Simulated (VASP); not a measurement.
Given:

```
CELL_PARAMETERS angstrom
      0.00000     3.35064     3.31713
      3.35064     0.00000     3.31713
      3.35064     3.35064     0.00000
ATOMIC_POSITIONS crystal
  K  0.00000 0.00000 0.00000
  Br 0.50000 0.50000 0.50000
```

Method: PBE GGA, VASP's PBE PAW potentials (set 64) (plane waves; VASP). Numerical set-up: 480 eV cut-off, 6×6×6 Γ-centred mesh, Gaussian smearing of 0.050 eV, potentials K_sv Br.

Problem. What does the run give for the energy per atom (σ→0), band gap (on the k-mesh) with the smallest direct gap where there is one?

Solution. 
```yaml
band gap (on the k-mesh): 4.34 eV
smallest direct gap (on the k-mesh): 4.34 eV
energy per atom (σ→0): -300.2 kJ/mol of atoms
```

The compound is KBr in the rock salt structure. This cell was strained or had an atom moved on purpose.
